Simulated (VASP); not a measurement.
Fe₃Ge (space group Fm-3m): the formation energy from VASP (plane waves, PAW) at several levels of theory. The references are ferromagnetic bcc Fe and diamond-type Ge at the same level (LDA wrongly puts non-magnetic close-packed Fe below bcc, so its value isn't taken against its own ground state of iron); no temperature or zero-point terms are added. The run has a spin-polarised start.

| level | formation energy (eV/atom) |
|---|---|
| LDA | -0.200 |
| r2SCAN | -0.028 |

The cell of the LDA run:

Space group Fm-3m (No. 225); a = b = c = 5.5630 Å, α = β = γ = 90.00°

```json
[
 {"atom": "Fe", "site": "4b", "symmetry": "m-3m", "x": "0.5000", "y": "0.5000", "z": "0.5000"},
 {"atom": "Fe", "site": "8c", "symmetry": "-43m", "x": "0.2500", "y": "0.2500", "z": "0.2500"},
 {"atom": "Ge", "site": "4a", "symmetry": "m-3m", "x": "0.0000", "y": "0.0000", "z": "0.0000"}
]
```
(The calculation used a cell of 4 atoms; values per cell refer to that cell.)

Only levels that ran to the end are used. Left out are those held back, those with too coarse a band path, GW runs whose mesh misses a band edge, hybrids' fits of cells that aren't cubic and levels without matching references; a question may draw on a part of the rest.
